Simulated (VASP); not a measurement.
Level of theory: PBE GGA, VASP's PBE PAW potentials (set 64) (plane waves; VASP).

The input files of a VASP run:

**INCAR**
```
SYSTEM = AsN
PREC = Accurate
ENCUT = 400
EDIFF = 1E-8
NELM = 100
ALGO = Normal
LREAL = .FALSE.
LASPH = .TRUE.
ISMEAR = -1
SIGMA = 0.1
GGA = PE
LMAXMIX = 4
LWAVE = .FALSE.
LCHARG = .FALSE.
ISIF = 2
LEPSILON = .TRUE.
IBRION = 8
NSW = 1
```

POSCAR:
```
AsN
1
    3.2488840000     0.0000000000     0.0000000000
   -1.6244420000     2.8136160000     0.0000000000
    0.0000000000     0.0000000000     4.5281490000
As N
2 2
Direct
  0.0000000000   0.0000000000   0.0000000000
  0.0000000000   0.0000000000   0.5000000000
  0.3333330000   0.6666670000   0.2500000000
  0.6666670000   0.3333330000   0.7500000000
```

**KPOINTS**
```
Automatic mesh
0
Gamma
6 6 4
0 0 0
```

POTCAR, in this order: As N (PBE.64 set). Program: vasp_std.

The resulting files:

File OUTCAR:
```
 ion  position               nearest neighbor table
   1  0.000  0.000  0.000-   3 2.19   4 2.19   3 2.19   4 2.19   4 2.19   3 2.19   2 2.26   2 2.26
  LATTYP: Found a hexagonal cell.
 ALAT       =     3.2488840000
 C/A-ratio  =     1.3937552095
 Subroutine PRICEL returns:
 Original cell was already a primitive cell.
 Subroutine GETGRP returns: Found 24 space group operations
The static configuration has the point symmetry D_3d.
 The point group associated with its full space group is D_6h.
The dynamic configuration has the point symmetry D_3d.
 Subroutine INISYM returns: Found 24 space group operations
 Subroutine IBZKPT returns following result:
 Found     21 irreducible k-points:

 Following reciprocal coordinates:
            Coordinates               Weight
  0.000000  0.000000  0.000000      1.000000
  0.166667 -0.000000  0.000000      6.000000
  0.333333  0.000000  0.000000      6.000000
  0.500000  0.000000  0.000000      3.000000
  0.166667  0.166667  0.000000      6.000000
  0.333333  0.166667  0.000000     12.000000
  0.333333  0.333333  0.000000      2.000000
  0.000000  0.000000  0.250000      2.000000
  0.166667 -0.000000  0.250000     12.000000
  0.333333  0.000000  0.250000     12.000000
  0.500000  0.000000  0.250000      6.000000
  0.166667  0.166667  0.250000     12.000000
  0.333333  0.166667  0.250000     24.000000
  0.333333  0.333333  0.250000      4.000000
  0.000000  0.000000  0.500000      1.000000
  0.166667 -0.000000  0.500000      6.000000
  0.333333  0.000000  0.500000      6.000000
  0.500000  0.000000  0.500000      3.000000
  0.166667  0.166667  0.500000      6.000000
  0.333333  0.166667  0.500000     12.000000
  0.333333  0.333333  0.500000      2.000000
 Subroutine IBZKPT_HF returns following result:
   k-points           NKPTS =     21   k-points in BZ     NKDIM =     21   number of bands    NBANDS=     14
...
```

OSZICAR:
```
...
RMM:  11    -0.317931764922E+01   -0.24837E-05    0.17560E-04  2222   0.635E-04    0.114E-04
RMM:  12    -0.317932135088E+01   -0.37017E-05    0.16723E-04  2148   0.360E-04    0.619E-05
RMM:  13    -0.317932006685E+01    0.12840E-05    0.16494E-04  1904   0.261E-04    0.143E-05
RMM:  14    -0.317931999518E+01    0.71676E-07    0.16557E-04  1501   0.235E-04    0.540E-06
 Linear response to external field, progress :
  Direction:   3
       N       E                     dE             d eps       ncg     rms          rms(c)
RMM:   1    -0.266456936383E+01   -0.26646E+01   -0.18567E+01  1063   0.624E+00
RMM:   2    -0.278957179226E+01   -0.12500E+00   -0.15084E-01   941   0.122E+00    0.177E+00
RMM:   3    -0.278676200040E+01    0.28098E-02   -0.26038E-02   924   0.910E-01    0.107E+00
RMM:   4    -0.285423100873E+01   -0.67469E-01   -0.21654E-02   934   0.107E+00    0.131E-01
RMM:   5    -0.286145162662E+01   -0.72206E-02   -0.63785E-04   947   0.174E-01    0.254E-02
RMM:   6    -0.286246933222E+01   -0.10177E-02   -0.63270E-05   984   0.373E-02    0.921E-03
RMM:   7    -0.286289225593E+01   -0.42292E-03    0.68142E-05   974   0.139E-02    0.240E-03
RMM:   8    -0.286303634226E+01   -0.14409E-03    0.48627E-05   963   0.435E-03    0.767E-04
RMM:   9    -0.286306144631E+01   -0.25104E-04    0.55147E-06   995   0.152E-03    0.738E-05
RMM:  10    -0.286306074389E+01    0.70242E-06   -0.86830E-08   900   0.256E-04    0.304E-05
RMM:  11    -0.286306044169E+01    0.30220E-06    0.17419E-06   649   0.974E-05    0.109E-05
RMM:  12    -0.286306075787E+01   -0.31618E-06   -0.23625E-07   338   0.454E-05    0.214E-06
 Linear response DOF=           4
 Linear response progress:
  Degree of freedom:   1/  4
       N       E                     dE             d eps       ncg     rms          rms(c)
RMM:   1    -0.328193378734E-01   -0.32819E-01    0.17434E-02  3313   0.129E+00
RMM:   2    -0.314357896118E-01    0.13835E-02   -0.34869E-03  2187   0.346E-01    0.937E-02
RMM:   3    -0.308994521030E-01    0.53634E-03   -0.21307E-04  2237   0.699E-02    0.523E-02
RMM:   4    -0.305235162614E-01    0.37594E-03    0.11720E-05  2103   0.535E-02    0.989E-03
RMM:   5    -0.305089484206E-01    0.14568E-04    0.12292E-04  2341   0.138E-02    0.207E-03
RMM:   6    -0.305287579828E-01   -0.19810E-04    0.18358E-05  2191   0.383E-03    0.541E-04
RMM:   7    -0.305254338789E-01    0.33241E-05    0.12934E-06  2319   0.117E-03    0.968E-05
RMM:   8    -0.305258597914E-01   -0.42591E-06   -0.38599E-06  2474   0.326E-04    0.256E-05
RMM:   9    -0.305259636606E-01   -0.10387E-06   -0.46580E-06  2632   0.101E-04    0.827E-06
RMM:  10    -0.305259108201E-01    0.52840E-07   -0.39597E-06  2983   0.454E-05    0.239E-06
RMM:  11    -0.305259231089E-01   -0.12289E-07   -0.48539E-06  3026   0.330E-05    0.819E-07
RMM:  12    -0.305259193690E-01    0.37399E-08   -0.46362E-06  2745   0.295E-05    0.283E-07
RMM:  13    -0.305259216990E-01   -0.23301E-08   -0.46069E-06  2453   0.291E-05    0.134E-07
RMM:  14    -0.305259210894E-01    0.60965E-09   -0.45343E-06  2372   0.290E-05    0.423E-08
 Linear response progress:
  Degree of freedom:   2/  4
       N       E                     dE             d eps       ncg     rms          rms(c)
RMM:   1    -0.564788422843E-01   -0.56479E-01    0.61839E-02  1838   0.166E+00
RMM:   2    -0.478395455055E-01    0.86393E-02    0.25634E-02  1072   0.500E-01    0.193E-01
RMM:   3    -0.507098342354E-01   -0.28703E-02    0.14315E-04  1073   0.294E-01    0.174E-01
RMM:   4    -0.504051036537E-01    0.30473E-03   -0.99974E-04  1056   0.159E-01    0.624E-02
RMM:   5    -0.503917560869E-01    0.13348E-04   -0.18175E-05  1102   0.567E-02    0.133E-02
RMM:   6    -0.504051970634E-01   -0.13441E-04   -0.32616E-05  1098   0.161E-02    0.365E-03
RMM:   7    -0.504052192456E-01   -0.22182E-07   -0.15787E-05  1126   0.636E-03    0.189E-03
RMM:   8    -0.504106110106E-01   -0.53918E-05    0.21344E-07  1123   0.263E-03    0.475E-04
RMM:   9    -0.504114319304E-01   -0.82092E-06    0.98738E-06  1138   0.750E-04    0.128E-04
RMM:  10    -0.504111212729E-01    0.31066E-06   -0.30782E-06  1199   0.205E-04    0.362E-05
RMM:  11    -0.504111663890E-01   -0.45116E-07   -0.22997E-06  1194   0.762E-05    0.107E-05
RMM:  12    -0.504111227698E-01    0.43619E-07   -0.96065E-07  1300   0.289E-05    0.305E-06
RMM:  13    -0.504111224533E-01    0.31656E-09   -0.19410E-07  1246   0.118E-05    0.120E-06
RMM:  14    -0.504111080408E-01    0.14412E-07   -0.13475E-07  1081   0.785E-06    0.373E-07
RMM:  15    -0.504111094829E-01   -0.14421E-08   -0.11443E-07   772   0.712E-06    0.941E-08
 Linear response progress:
  Degree of freedom:   3/  4
       N       E                     dE             d eps       ncg     rms          rms(c)
RMM:   1    -0.226606093908E+00   -0.22661E+00    0.14853E-01  3437   0.341E+00
RMM:   2    -0.225004986928E+00    0.16011E-02   -0.10115E-02  2754   0.619E-01    0.129E-01
RMM:   3    -0.226127644814E+00   -0.11227E-02   -0.29128E-04  2728   0.163E-01    0.682E-02
RMM:   4    -0.227440930154E+00   -0.13133E-02    0.30520E-04  2655   0.111E-01    0.189E-02
RMM:   5    -0.227503131275E+00   -0.62201E-04    0.20834E-04  3067   0.253E-02    0.218E-03
RMM:   6    -0.227526440960E+00   -0.23310E-04    0.20858E-05  3113   0.565E-03    0.167E-03
RMM:   7    -0.227531595841E+00   -0.51549E-05    0.41337E-05  3165   0.214E-03    0.647E-04
RMM:   8    -0.227532781140E+00   -0.11853E-05    0.25069E-05  3190   0.110E-03    0.175E-04
RMM:   9    -0.227532987933E+00   -0.20679E-06    0.25511E-05  3429   0.299E-04    0.627E-05
RMM:  10    -0.227533093307E+00   -0.10537E-06    0.23490E-05  3697   0.161E-04    0.185E-05
RMM:  11    -0.227533063669E+00    0.29639E-07    0.23263E-05  4152   0.979E-05    0.627E-06
RMM:  12    -0.227533074100E+00   -0.10431E-07    0.22540E-05  4191   0.846E-05    0.136E-06
RMM:  13    -0.227533061745E+00    0.12355E-07    0.23049E-05  4132   0.814E-05    0.571E-07
RMM:  14    -0.227533059279E+00    0.24665E-08    0.23077E-05  3714   0.806E-05    0.244E-07
RMM:  15    -0.227533056539E+00    0.27391E-08    0.23045E-05  3539   0.805E-05    0.205E-07
RMM:  16    -0.227533064748E+00   -0.82089E-08    0.23137E-05  3449   0.805E-05    0.921E-08
 Linear response progress:
  Degree of freedom:   4/  4
       N       E                     dE             d eps       ncg     rms          rms(c)
RMM:   1    -0.239714956759E+00   -0.23971E+00    0.14131E-01  1307   0.342E+00
RMM:   2    -0.237545851921E+00    0.21691E-02   -0.11935E-02  1094   0.610E-01    0.157E-01
RMM:   3    -0.238461523810E+00   -0.91567E-03   -0.88793E-04  1083   0.156E-01    0.770E-02
RMM:   4    -0.239353482206E+00   -0.89196E-03   -0.26909E-04  1070   0.718E-02    0.295E-02
RMM:   5    -0.239732835497E+00   -0.37935E-03   -0.40101E-05  1104   0.270E-02    0.707E-03
RMM:   6    -0.239739473957E+00   -0.66385E-05   -0.85937E-06  1153   0.801E-03    0.374E-03
RMM:   7    -0.239722794865E+00    0.16679E-04    0.20190E-08  1118   0.383E-03    0.114E-03
RMM:   8    -0.239720794989E+00    0.19999E-05   -0.15652E-06  1154   0.162E-03    0.340E-04
RMM:   9    -0.239722634409E+00   -0.18394E-05    0.64526E-06  1158   0.438E-04    0.816E-05
RMM:  10    -0.239722356583E+00    0.27783E-06    0.16116E-06  1222   0.129E-04    0.176E-05
RMM:  11    -0.239722390107E+00   -0.33524E-07   -0.58378E-07  1258   0.453E-05    0.617E-06
RMM:  12    -0.239722386194E+00    0.39122E-08    0.19322E-08  1312   0.155E-05    0.289E-06
 Linear response finished
```

File OUTCAR:
```
------------------------ aborting loop because EDIFF is reached ----------------------------------------

 HEAD OF MICROSCOPIC STATIC DIELECTRIC TENSOR (INDEPENDENT PARTICLE, excluding Hartree and local field effects)
 ------------------------------------------------------
          28.663997     0.000000     0.000000
           0.000000    28.663995     0.000000
           0.000000     0.000000    25.440452
 ------------------------------------------------------

 MACROSCOPIC STATIC DIELECTRIC TENSOR (including local field effects in DFT)
 ------------------------------------------------------
          27.749093    -0.000000     0.000000
           0.000000    27.749091    -0.000000
          -0.000000     0.000000    25.164619
 ------------------------------------------------------

 PIEZOELECTRIC TENSOR (including local field effects)  for field in x, y, z        (e  Angst)
          XX          YY          ZZ          XY          YZ          ZX
  --------------------------------------------------------------------------------
  x     0.00000     0.00000     0.00000     0.00000     0.00000     0.00000
  y     0.00000     0.00000     0.00000     0.00000     0.00000     0.00000
  z     0.00000     0.00000     0.00000     0.00000     0.00000     0.00000

 PIEZOELECTRIC TENSOR (including local field effects)  for field in x, y, z        (C/m^2)
          XX          YY          ZZ          XY          YZ          ZX
  --------------------------------------------------------------------------------
  x     0.00000     0.00000     0.00000     0.00000     0.00000     0.00000
  y     0.00000     0.00000     0.00000     0.00000     0.00000     0.00000
  z     0.00000     0.00000     0.00000     0.00000     0.00000     0.00000

 BORN EFFECTIVE CHARGES (including local field effects) (in |e|, cummulative output)
 ---------------------------------------------------------------------------------
 ion    1
    1     5.67731     0.00000     0.00000
    2     0.00000     5.67731     0.00000
    3     0.00000     0.00000     7.95633
 ion    2
    1     5.67731     0.00000     0.00000
    2     0.00000     5.67731     0.00000
    3    -0.00000     0.00000     7.95633
 ion    3
    1    -5.67731     0.00000     0.00000
    2     0.00000    -5.67731     0.00000
    3     0.00000     0.00000    -7.95633
 ion    4
    1    -5.67731     0.00000     0.00000
    2     0.00000    -5.67731     0.00000
    3    -0.00000     0.00000    -7.95633

   1 f  =   15.494090 THz    97.352239 2PiTHz  516.827215 cm-1    64.078379 meV
             X         Y         Z           dx          dy          dz
      0.000000  0.000000  0.000000     0.000000    0.000000    0.000000
      0.000000  0.000000  2.264074     0.000000    0.000000   -0.000000
     -0.000002  1.875745  1.132037    -0.000000   -0.000000    0.707107
      1.624444  0.937871  3.396112     0.000000    0.000000   -0.707107

   2 f  =   14.245222 THz    89.505370 2PiTHz  475.169459 cm-1    58.913478 meV
             X         Y         Z           dx          dy          dz
      0.000000  0.000000  0.000000     0.000000    0.000000   -0.707107
      0.000000  0.000000  2.264074     0.000000    0.000000    0.707107
     -0.000002  1.875745  1.132037    -0.000000    0.000000   -0.000000
      1.624444  0.937871  3.396112    -0.000000   -0.000000   -0.000000

   3 f  =   10.017117 THz    62.939403 2PiTHz  334.135059 cm-1    41.427449 meV
             X         Y         Z           dx          dy          dz
      0.000000  0.000000  0.000000     0.000000    0.000000   -0.000000
      0.000000  0.000000  2.264074     0.000000    0.000000   -0.000000
     -0.000002  1.875745  1.132037    -0.707107   -0.000000   -0.000000
      1.624444  0.937871  3.396112     0.707107    0.000000    0.000000

   4 f  =   10.017117 THz    62.939401 2PiTHz  334.135050 cm-1    41.427448 meV
             X         Y         Z           dx          dy          dz
      0.000000  0.000000  0.000000     0.000000    0.000000   -0.000000
      0.000000  0.000000  2.264074     0.000000    0.000000   -0.000000
     -0.000002  1.875745  1.132037    -0.000000    0.707107   -0.000000
      1.624444  0.937871  3.396112     0.000000   -0.707107   -0.000000

   5 f  =    0.005113 THz     0.032125 2PiTHz    0.170545 cm-1     0.021145 meV
             X         Y         Z           dx          dy          dz
      0.000000  0.000000  0.000000     0.000000    0.000000    0.648954
      0.000000  0.000000  2.264074     0.000000    0.000000    0.648954
     -0.000002  1.875745  1.132037     0.000000    0.000000    0.280818
      1.624444  0.937871  3.396112     0.000000    0.000000    0.280818

   6 f  =    0.000237 THz     0.001487 2PiTHz    0.007892 cm-1     0.000978 meV
             X         Y         Z           dx          dy          dz
      0.000000  0.000000  0.000000    -0.081990   -0.643872    0.000000
      0.000000  0.000000  2.264074    -0.081990   -0.643872    0.000000
     -0.000002  1.875745  1.132037    -0.035439   -0.278299    0.000000
      1.624444  0.937871  3.396112    -0.035439   -0.278299    0.000000

   7 f  =    0.000237 THz     0.001487 2PiTHz    0.007892 cm-1     0.000978 meV
             X         Y         Z           dx          dy          dz
      0.000000  0.000000  0.000000     0.643872   -0.081990   -0.000000
      0.000000  0.000000  2.264074     0.643872   -0.081990   -0.000000
     -0.000002  1.875745  1.132037     0.278299   -0.035439   -0.000000
      1.624444  0.937871  3.396112     0.278299   -0.035439   -0.000000

   8 f/i=    4.554706 THz    28.618065 2PiTHz  151.928654 cm-1    18.836744 meV
             X         Y         Z           dx          dy          dz
      0.000000  0.000000  0.000000     0.000000   -0.280547   -0.000000
      0.000000  0.000000  2.264074     0.000000   -0.280547   -0.000000
     -0.000002  1.875745  1.132037    -0.000000    0.649071    0.000000
      1.624444  0.937871  3.396112    -0.000000    0.649071   -0.000000

   9 f/i=    4.554707 THz    28.618066 2PiTHz  151.928658 cm-1    18.836744 meV
             X         Y         Z           dx          dy          dz
      0.000000  0.000000  0.000000     0.280547    0.000000    0.000000
      0.000000  0.000000  2.264074     0.280547    0.000000    0.000000
     -0.000002  1.875745  1.132037    -0.649071   -0.000000    0.000000
...
```
(Selected blocks of OUTCAR.)

**OUTCAR**
```
 val. band max:        9.5094642169   @ k =   0.3333   0.1667   0.0000

 cond. band min:       9.6904878544   @ k =   0.1667  -0.0000   0.0000


 Fermi energy:         9.6622313989

 k-point     1 :       0.0000    0.0000    0.0000
  band No.  band energies     occupation
      1     -10.9188      2.00000
      2      -6.3337      2.00000
      3      -2.4195      2.00000
      4       3.0360      2.00000
      5       4.8839      2.00000
      6       4.8840      2.00000
      7       5.8730      2.00000
      8       5.8730      2.00000
      9       5.8878      2.00000
     10       7.8714      2.00000
     11      12.3514      0.00000
     12      12.3514      0.00000
     13      12.4447      0.00000
     14      13.6936      0.00000

 k-point     2 :       0.1667   -0.0000    0.0000
  band No.  band energies     occupation
      1     -10.4738      2.00000
      2      -6.0724      2.00000
      3      -1.9410      2.00000
      4       0.3343      2.00000
      5       3.0761      2.00000
      6       3.8300      2.00000
      7       6.4261      2.00000
      8       6.9372      2.00000
      9       7.5146      2.00000
     10       8.6230      1.99994
     11       9.6905      0.85965
     12      11.7960      0.00000
     13      13.0101      0.00000
     14      13.2160      0.00000

 k-point     3 :       0.3333    0.0000    0.0000
  band No.  band energies     occupation
      1      -9.1724      2.00000
      2      -5.7313      2.00000
      3      -2.5939      2.00000
      4      -0.5268      2.00000
      5       0.8445      2.00000
      6       2.7381      2.00000
      7       5.0320      2.00000
      8       6.5299      2.00000
      9       8.1245      2.00000
     10       8.3077      2.00000
     11       8.8649      1.99931
     12      12.0060      0.00000
     13      13.1895      0.00000
     14      15.2208      0.00000

 k-point     4 :       0.5000    0.0000    0.0000
  band No.  band energies     occupation
...
```

The crystal is a metal in this run: band 11 is filled at some k-points and empty at others, so the printed band maximum and minimum don't bound a gap. The static dielectric tensor and Born charges printed here leave out the metal's free-carrier screening and have no physical meaning. The modes marked f/i are imaginary: the structure as set is dynamically unstable in this run.

The structure was generated: AsN was put into an ordered model structure, which need not be its known phase. The cell was not relaxed at this level. The k-mesh is coarse (spacing up to 0.37 per Å, 2π included), so the numbers may not be converged in it. The run is one of a series of settings (EDIFF = 1E-8, IBRION = 8, LEPSILON = .TRUE., NSW = 1 against the base run), some of them coarse on purpose.
